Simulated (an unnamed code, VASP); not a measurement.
# Cross-check of W5Se (Se/W(100)) between VASP and the unnamed code, part 2 of 3

One calculation is typed for both programs; each brings its own data sets. How far apart do they land? Of the first pair: The structure shown is the start of the unnamed-code relaxation below; VASP solves that cell, so the two are compared at the walk's first step.

VASP 6.6.1 and the unnamed code.

So far: Starting point; the unnamed code: relaxation, PBE.

## 3. VASP: single point, PBE, start cell, pair 1

Level of this step: PBE, no spin polarisation; plane waves and PAW (W, Se) (VASP).

The same cell, functional, mesh and smearing now go to VASP, with its own data sets.

Lines of VASP's logs that name or quote its potential files are left out.

The input, INCAR:

```
SYSTEM = W5Se
PREC = Accurate
ENCUT = 520
EDIFF = 1E-06
NELM = 120
ISMEAR = -1
SIGMA = 0.1
LREAL = .FALSE.
ALGO = Normal
GGA = PE
NBANDS = 24
LASPH = .TRUE.
LORBIT = 11
LWAVE = .FALSE.
LCHARG = .FALSE.
ISIF = 2
LDIPOL = .TRUE.
IDIPOL = 3
DIPOL = 0.5 0.5 0.497
LVHAR = .TRUE.
GGA_COMPAT = .FALSE.
NELMDL = -8
KPAR = 4
```

The input, POSCAR:

```
W5Se
1.0
    3.1600000000      0.0000000000      0.0000000000
    0.0000000000      3.1600000000      0.0000000000
    0.0000000000      0.0000000000     26.0899814035
W Se
5 1
Direct
    0.0000000000      0.0000000000      0.3449600006
    0.5000000000      0.5000000000      0.4055196451
    0.0000000000      0.0000000000      0.4660474384
    0.5000000000      0.5000000000      0.5290837807
    0.0000000000      0.0000000000      0.5839101901
    0.5000000000      0.5000000000      0.6550399840
```

The input, KPOINTS:

```
Automatic mesh
0
Gamma
12 12 1
0 0 0
```

The projector-augmented-wave data sets are W and Se (PBE family, release 64).

Launch:

```sh
$ mpirun -np 4 vasp_std
```

Numbers of over 12 decimals in the logs are rounded to 6 here.

What it wrote:

```text
[banner, memory and clock lines left out]
running    4 mpi-ranks, on    1 nodes
 distrk:  each k-point on    1 cores,    4 groups
 distr:  one band on    1 cores,    1 groups

 POSCAR found type information on POSCAR W Se
 POSCAR found :  2 types and       6 ions
 LDA part: xc-table for (Slater+PW92), standard interpolation
 POSCAR, INCAR and KPOINTS ok, starting setup
 FFT: planning ... GRIDC
 FFT: planning ... GRID_SOFT
 FFT: planning ... GRID
 WAVECAR not read
 entering main loop
       N       E                     dE             d eps       ncg     rms          rms(c)
DAV:   1     0.199924111554E+03    0.19992E+03   -0.13425E+04  1344   0.118E+03
DAV:   2    -0.459787793224E+02   -0.24590E+03   -0.23664E+03  2056   0.252E+02
DAV:   3    -0.685752731397E+02   -0.22596E+02   -0.21972E+02  1720   0.749E+01
DAV:   4    -0.697088952723E+02   -0.11336E+01   -0.11053E+01  2096   0.160E+01
DAV:   5    -0.697587538673E+02   -0.49859E-01   -0.49017E-01  2104   0.297E+00
DAV:   6    -0.697604911468E+02   -0.17373E-02   -0.17325E-02  2224   0.438E-01
DAV:   7    -0.697605729045E+02   -0.81758E-04   -0.81720E-04  2144   0.785E-02
DAV:   8    -0.697605780069E+02   -0.51025E-05   -0.51016E-05  2040   0.138E-02    0.418E+01
DAV:   9    -0.720159152942E+02   -0.22553E+01   -0.69030E+01  2160   0.244E+01    0.239E+01
DAV:  10    -0.204727164103E+03   -0.13271E+03   -0.15768E+03  2584   0.148E+02    0.336E+01
DAV:  11    -0.843197885004E+02    0.12041E+03   -0.74556E+02  2424   0.866E+01    0.224E+01
DAV:  12    -0.701554098938E+02    0.14164E+02   -0.19606E+02  2216   0.640E+01    0.118E+01
DAV:  13    -0.658906052787E+02    0.42648E+01   -0.34072E+01  2192   0.234E+01    0.544E+00
DAV:  14    -0.656663598342E+02    0.22425E+00   -0.26641E+00  2016   0.789E+00    0.419E+00
[...]
DAV:  30    -0.652776470010E+02   -0.11422E-04   -0.33779E-06  1288   0.651E-03    0.225E-03
DAV:  31    -0.652776513605E+02   -0.43595E-05   -0.10246E-06  1208   0.395E-03    0.203E-03
DAV:  32    -0.652776534396E+02   -0.20790E-05   -0.38410E-07  1080   0.311E-03    0.161E-03
DAV:  33    -0.652776556558E+02   -0.22163E-05   -0.31829E-07   984   0.256E-03    0.134E-03
DAV:  34    -0.652776586089E+02   -0.29530E-05   -0.34215E-07   880   0.252E-03    0.172E-03
DAV:  35    -0.652776618480E+02   -0.32392E-05   -0.31142E-07   904   0.220E-03    0.107E-03
DAV:  36    -0.652776629057E+02   -0.10577E-05   -0.10692E-07   816   0.199E-03    0.828E-04
DAV:  37    -0.652776630897E+02   -0.18399E-06   -0.26398E-08   784   0.674E-04
   1 F= -.65277663E+02 E0= -.65190506E+02  d E =-.174314E+00
```

From OUTCAR (step 3):

```text
ion  position               nearest neighbor table
   1  0.000  0.000  0.345-   2 2.74   2 2.74   2 2.74   2 2.74   3 3.16
   2  0.500  0.500  0.406-   3 2.74   3 2.74   3 2.74   3 2.74   1 2.74   1 2.74   1 2.74   1 2.74
                             4 3.22
   3  0.000  0.000  0.466-   2 2.74   2 2.74   2 2.74   2 2.74   4 2.77   4 2.77   4 2.77   4 2.77
                             5 3.08   1 3.16
   4  0.500  0.500  0.529-   5 2.65   5 2.65   5 2.65   5 2.65   3 2.77   3 2.77   3 2.77   3 2.77
                             2 3.22
   5  0.000  0.000  0.584-   4 2.65   4 2.65   4 2.65   4 2.65   6 2.90   6 2.90   6 2.90   6 2.90
                             3 3.08
   6  0.500  0.500  0.655-   5 2.90   5 2.90   5 2.90   5 2.90

  LATTYP: Found a simple tetragonal cell.
 ALAT       =     3.1600000000
 C/A-ratio  =     8.2563232290

 Subroutine GETGRP returns: Found  8 space group operations
 (whereof  8 operations were pure point group operations)

The static configuration has the point symmetry C_4v.

 Found     28 irreducible k-points:

   k-points           NKPTS =     28   k-points in BZ     NKDIM =     28   number of bands    NBANDS=     24

   dimension x,y,z NGX =    24 NGY =   24 NGZ =  196
   dimension x,y,z NGXF=    48 NGYF=   48 NGZF=  392

   ENCUT  =  520.0 eV  38.22 Ry    6.18 a.u.   5.88  5.88 48.51*2*pi/ulx,y,z

   NELECT =      36.0000    total number of electrons

 k-points in reciprocal lattice and weights: Automatic mesh
   0.00000000  0.00000000  0.00000000       0.007
   0.08333333  0.00000000  0.00000000       0.028
   0.16666667  0.00000000  0.00000000       0.028
   0.25000000  0.00000000  0.00000000       0.028
   0.33333333  0.00000000  0.00000000       0.028
   0.41666667  0.00000000  0.00000000       0.028
   0.50000000  0.00000000  0.00000000       0.014
   0.08333333  0.08333333  0.00000000       0.028
   0.16666667  0.08333333  0.00000000       0.056
[...]
0.50000000  0.41666667  0.00000000       0.028
   0.50000000  0.50000000  0.00000000       0.007

 dipolmoment           0.000000      0.000000      0.014221 electrons x Angstroem

 average (electrostatic) potential at core
       1 -45.5412       2 -45.4266       3 -45.6392       4 -45.4384       5 -45.7182
       6 -59.0270

 E-fermi :   0.1628

 k-point     1 :       0.0000    0.0000    0.0000
  band No.  band energies     occupation
    ...
     16      -0.3984      1.99271
     17      -0.3984      1.99271
     18      -0.1381      1.90594
     19      -0.1160      1.88402
     20       0.0907      1.34530
     21       0.6265      0.01917
     22       0.6265      0.01917
     23       1.6030      0.00000
     24       1.8276      0.00000

 k-point     2 :       0.0833    0.0000    0.0000
  band No.  band energies     occupation
    ...
     16      -0.5362      1.99816
     17      -0.4311      1.99474
     18      -0.1441      1.91114
     19       0.1569      1.02907
     20       0.1878      0.87527
     21       0.6635      0.01329
     22       0.6753      0.01182
     23       1.5879      0.00000
     24       1.6144      0.00000

 k-point     3 :       0.1667    0.0000    0.0000
  band No.  band energies     occupation
    ...
     15      -0.9428      1.99997
     16      -0.6914      1.99961
     17      -0.6176      1.99918
     18      -0.0564      1.79900
     19       0.0955      1.32431
     20       0.4716      0.08719
     21       0.9582      0.00070
     22       1.1221      0.00014
     23       1.3132      0.00002
     24       1.4405      0.00001

  Total       -3.9964827     -3.9964827     -5.2073479      0.0000000      0.0000000      0.0000000
  in kB      -24.5776629    -24.5776629    -32.0242702      0.0000000      0.0000000      0.0000000
  external PRESSURE =     -27.0598653 kB  Pullay stress =       0.0000000 kB

  energy-cutoff  :      520.00
  volume of cell :      260.52
      direct lattice vectors                 reciprocal lattice vectors
     3.160000000  0.000000000  0.000000000     0.316455696  0.000000000  0.000000000
     0.000000000  3.160000000  0.000000000     0.000000000  0.316455696  0.000000000
     0.000000000  0.000000000 26.089981404     0.000000000  0.000000000  0.038328889

 POSITION                                       TOTAL-FORCE (eV/Angst)
 -----------------------------------------------------------------------------------
      0.00000      0.00000      9.00000         0.000000      0.000000      1.505216
      1.58000      1.58000     10.58000        -0.000000     -0.000000     -1.179145
      0.00000      0.00000     12.15917        -0.000000      0.000000      0.136453
      1.58000      1.58000     13.80379        -0.000000     -0.000000     -1.541643
      0.00000      0.00000     15.23421        -0.000000      0.000000      2.727596
      1.58000      1.58000     17.08998        -0.000000      0.000000     -1.648477
 -----------------------------------------------------------------------------------
    total drift:                                0.000000      0.000000      0.000293

  FREE ENERGIE OF THE ION-ELECTRON SYSTEM (eV)
  ---------------------------------------------------
  free  energy   TOTEN  =       -65.2776630897 eV

  energy  without entropy=      -65.1033487619  energy(sigma->0) =      -65.19050593

 vacuum level on the upper side and lower side of the slab         4.711         4.453

 total charge
# of ion       s       p       d       tot
------------------------------------------
    1        0.634   0.392   3.975   5.001
    2        0.684   0.685   4.158   5.527
    3        0.673   0.691   4.140   5.505
    4        0.699   0.708   4.243   5.650
    5        0.623   0.552   4.155   5.329
    6        1.507   2.152   0.045   3.704
--------------------------------------------------
tot          4.819   5.181  20.716  30.716

[... 3 further parts left out ...]
```

## 4. Comparison

Known differences besides the potentials themselves: the data sets hold 86 valence electrons in the unnamed code (on its default PAW (the set named soft_2) files) and 36 in VASP; the cutoff is 420 eV in the unnamed code and 520 eV in VASP. Total energies have different zeros and are not compared.

Forces (eV/Å; atoms numbered as in POSCAR):

```
atom       unnamed x, y, z          VASP x, y, z
  W1   0.000, 0.000, 1.271   0.000, 0.000, 1.505
  W2  0.000, 0.000, -1.163  0.000, 0.000, -1.179
  W3   0.000, 0.000, 0.177   0.000, 0.000, 0.136
  W4  0.000, 0.000, -1.651  0.000, 0.000, -1.542
  W5   0.000, 0.000, 2.984   0.000, 0.000, 2.728
 Se6  0.000, 0.000, -1.619  0.000, 0.000, -1.648
```

The forces differ by 87 meV/Å r.m.s., which is 9.1 % of the r.m.s. force of 0.949 eV/Å (both taken over all components). Where the cell holds vacuum, a pressure given here is an average over it and none of the material.

## 5. The unnamed code: relaxation, PBE

This run makes the geometry at which the two programs are then compared.

The structure compared here is the end of the unnamed-code relaxation.

This is the run of step 2 again, met here at its other cell.

## 6. VASP: single point, PBE, relaxed atoms in a fixed cell, pair 2

The same cell, functional, mesh and smearing now go to VASP, with its own data sets.

INCAR is that of step 3.

The input, POSCAR:

```
W5Se
1.0
    3.1600000000      0.0000000000      0.0000000000
    0.0000000000      3.1600000000      0.0000000000
    0.0000000000      0.0000000000     26.0899814035
W Se
5 1
Direct
    0.0000000000      0.0000000000      0.3449600006
    0.5000000000      0.5000000000      0.4055196451
    0.0000000000      0.0000000000      0.4671249666
    0.5000000000      0.5000000000      0.5259487845
    0.0000000000      0.0000000000      0.5901638728
    0.5000000000      0.5000000000      0.6466348299
```

KPOINTS is that of step 3.

Launch:

```sh
$ mpirun -np 4 vasp_std
```

What it wrote:

```text
[... set-up lines as in an earlier step ...]
 entering main loop
       N       E                     dE             d eps       ncg     rms          rms(c)
DAV:   1     0.202318275565E+03    0.20232E+03   -0.13440E+04  1344   0.118E+03
DAV:   2    -0.463550756648E+02   -0.24867E+03   -0.23957E+03  2056   0.254E+02
DAV:   3    -0.691831255477E+02   -0.22828E+02   -0.22167E+02  1752   0.754E+01
DAV:   4    -0.703163761121E+02   -0.11333E+01   -0.11015E+01  2096   0.161E+01
[...]
DAV:  33    -0.658142361220E+02   -0.10744E-05   -0.79599E-08   920   0.151E-03    0.129E-03
DAV:  34    -0.658142374414E+02   -0.13193E-05   -0.12910E-07  1000   0.129E-03    0.125E-03
DAV:  35    -0.658142379615E+02   -0.52010E-06   -0.85128E-08   904   0.115E-03
   1 F= -.65814238E+02 E0= -.65731508E+02  d E =-.165459E+00
```

OUTCAR, selected parts (step 6):

```text
  Total       -4.5633022     -4.5633022     -3.7891774      0.0000000     -0.0000000      0.0000000
  in kB      -28.0635029    -28.0635029    -23.3027721      0.0000000     -0.0000000      0.0000000
  external PRESSURE =     -26.4765926 kB  Pullay stress =       0.0000000 kB

 POSITION                                       TOTAL-FORCE (eV/Angst)
 -----------------------------------------------------------------------------------
      0.00000      0.00000      9.00000         0.000000      0.000000      1.744117
      1.58000      1.58000     10.58000         0.000000     -0.000000     -1.559572
      0.00000      0.00000     12.18728         0.000000      0.000000      0.038685
      1.58000      1.58000     13.72199         0.000000     -0.000000     -0.060155
      0.00000      0.00000     15.39736         0.000000      0.000000     -0.109365
      1.58000      1.58000     16.87069         0.000000      0.000000     -0.053710
 -----------------------------------------------------------------------------------
    total drift:                                0.000000      0.000000      0.000251

  FREE ENERGIE OF THE ION-ELECTRON SYSTEM (eV)
  ---------------------------------------------------
  free  energy   TOTEN  =       -65.8142379615 eV

  energy  without entropy=      -65.6487785559  energy(sigma->0) =      -65.73150826

[... 2 parts as in an earlier step ...]

[... 1 further part left out ...]
[key lines of the parts left out:]
E-fermi :   0.1443
```

## 7. Side by side

What differs besides the data sets and the points named for the pairs above, as far as they apply: the data sets hold 86 valence electrons in the unnamed code (on its default PAW (the set named soft_2) files) and 36 in VASP. Total energies have different zeros and are not compared.

The two programs side by side:

```
                                   quantity  unnamed  VASP  difference
 work function, lower of the two faces (eV)    4.24  4.26       -0.02
work function, higher of the two faces (eV)    4.56  4.57       -0.01
```

Forces (eV/Å; atoms numbered as in POSCAR):

```
atom       unnamed x, y, z          VASP x, y, z
  W1   0.000, 0.000, 1.511   0.000, 0.000, 1.744
  W2  0.000, 0.000, -1.523  0.000, 0.000, -1.560
  W3   0.000, 0.000, 0.000   0.000, 0.000, 0.039
  W4   0.000, 0.000, 0.001  0.000, 0.000, -0.060
  W5   0.000, 0.000, 0.016  0.000, 0.000, -0.109
 Se6  0.000, 0.000, -0.005  0.000, 0.000, -0.054
```

The forces differ by 66 meV/Å r.m.s., which is 12.0 % of the r.m.s. force of 0.552 eV/Å (both taken over all components). Where the cell holds vacuum, a pressure given here is an average over it and none of the material.

## 8. The unnamed code: relaxation, PBE

This run makes the geometry at which the two programs are then compared. This pair takes another composition, W20Se, with 21 atoms.

The structure compared here is the end of the unnamed-code relaxation.

The input, input.yaml:

```yaml
crystal:
  lattice:
    - [6.32, 0.0, 0.0]
    - [0.0, 6.32, 0.0]
    - [0.0, 0.0, 26.0899814035]
  atoms:
    - { symbol: W, position: [0.0, 0.0, 0.3449600006] }
    - { symbol: W, position: [0.25, 0.25, 0.4055196451] }
    - { symbol: W, position: [0.0, 0.0, 0.4660474217] }
    - { symbol: W, position: [0.25, 0.25, 0.529083778] }
    - { symbol: W, position: [0.0, 0.0, 0.5839102023] }
    - { symbol: W, position: [0.0, 0.5, 0.3449600006] }
    - { symbol: W, position: [0.25, 0.75, 0.4055196451] }
    - { symbol: W, position: [0.0, 0.5, 0.4660474217] }
    - { symbol: W, position: [0.25, 0.75, 0.529083778] }
    - { symbol: W, position: [0.0, 0.5, 0.5839102023] }
    - { symbol: W, position: [0.5, 0.0, 0.3449600006] }
    - { symbol: W, position: [0.75, 0.25, 0.4055196451] }
    - { symbol: W, position: [0.5, 0.0, 0.4660474217] }
    - { symbol: W, position: [0.75, 0.25, 0.529083778] }
    - { symbol: W, position: [0.5, 0.0, 0.5839102023] }
    - { symbol: W, position: [0.5, 0.5, 0.3449600006] }
    - { symbol: W, position: [0.75, 0.75, 0.4055196451] }
    - { symbol: W, position: [0.5, 0.5, 0.4660474217] }
    - { symbol: W, position: [0.75, 0.75, 0.529083778] }
    - { symbol: W, position: [0.5, 0.5, 0.5839102023] }
    - { symbol: Se, position: [0.25, 0.25, 0.6550399994] }
kpoints:
  mp_grid: { grid: [6, 6, 1] }
hamiltonian:
  xc: pbe
scf:
  occupations: { method: fermi_dirac, width: 0.1 }
  convergence: { dr2_threshold: 1.0e-08 }
efield:
  axis: 3
  dipole_correction: true
  ramp_position: 0.97
  ramp_width: 0.06
relax:
  f_tol: 0.02
  max_steps: 60
  constraints: [{ sites: [0, 1, 5, 6, 10, 11, 15, 16] }]
output:
  dos: { projected: true, e_range: [-8, 4] }
  write_potential: true
  write_density: true
  volumetric_format: npy
  elf: true
```

Launch:

```sh
$ dft run input.yaml --threads 4 --pin off --max-ram 6144MiB --backend cpu --events-out ev --progress --plain --runs-dir out
```

What it wrote:

```text
[...]
Crystal: 21 atoms, lattice volume = 1042.096 Å³
Basis set: ecut = 420 eV, 20427 PW (Γ), exchange–correlation on 90×90×360 points (8 copies of the dense FFT grid, shifted against one another)
Bands: 178, of which v1, the nominal top of the filled ones, is band 148 counted from 1 (147 counted from 0)
Symmetry: 8 space group operations
[...]
k-points: 10 of 36
[...]
- { symbol: W, position: [-0.00341678, -0.00341678, 0.466454] }
    - { symbol: W, position: [0.250000, 0.250000, 0.523545] }
    - { symbol: W, position: [0.019910, 0.019910, 0.585551] }
    - { symbol: W, position: [0.0, 0.500000, 0.3449600006] }
    - { symbol: W, position: [0.250000, 0.75, 0.405520] }
    - { symbol: W, position: [-0.00341678, 0.503417, 0.466454] }
[...]
- { symbol: W, position: [0.75, 0.75, 0.405520] }
    - { symbol: W, position: [0.503417, 0.503417, 0.466454] }
    - { symbol: W, position: [0.75, 0.75, 0.531347] }
    - { symbol: W, position: [0.480090, 0.480090, 0.585551] }
    - { symbol: Se, position: [0.250000, 0.250000, 0.651736] }
```

It took 7.7 min on 4 threads of Arm Neoverse V2, shared host; peak memory 4.4 GiB.

(Continued in part 3 of 3.)

[Lines on the potential files, build, host, timing and source positions are cut from VASP's logs without a mark.]

[Logs are printed without paths, hosts, clocks, repeated set-up lines and the standing remarks that a program may print on its own settings, such as how far it seeks lower states.]

[Hosts, paths, dates, database ids (printed as entryN), source tags and the programs' standing remarks are cut or masked in the printed files.]

[VASP runs that did not converge can be left out without a line of their own.]
